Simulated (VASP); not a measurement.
A cell of Mg (hcp) near equilibrium:

```xyz
2
Lattice="1.6052 -2.7803 0.0000 1.6052 2.7803 0.0000 0.0000 0.0000 5.1135" Properties=species:S:1:pos:R:3 pbc="T T T"
Mg     1.6052     0.9268     1.2784
Mg     1.6052    -0.9268     3.8352
```

These are PBE GGA, VASP's PBE PAW potentials (set 64) (plane waves; VASP) values and carry that method's errors.

```json
[
 {"run": "as it is", "ΔE (meV/atom)": "0.0", "σxx": "0.03", "σyy": "0.03", "σzz": "0.06", "largest shear component, with its sign (GPa)": "0.00", "largest force (eV/Å)": "0.000"},
 {"run": "after one change", "ΔE (meV/atom)": "0.5", "σxx": "0.20", "σyy": "-0.13", "σzz": "0.08", "largest shear component, with its sign (GPa)": "0.00", "largest force (eV/Å)": "0.036"}
]
```
Stress is in GPa, positive when the cell is compressed.

Question: Which change was made?
(A) isotropic strain of +2.0 %
(B) isotropic strain of +4.0 %
(C) atom 2 (Mg) moved by -0.050 Å along y
(D) biaxial strain of +2.0 % in the yz plane

Answer: C, atom 2 (Mg) moved by -0.050 Å along y

The compound is Mg in the hcp structure.
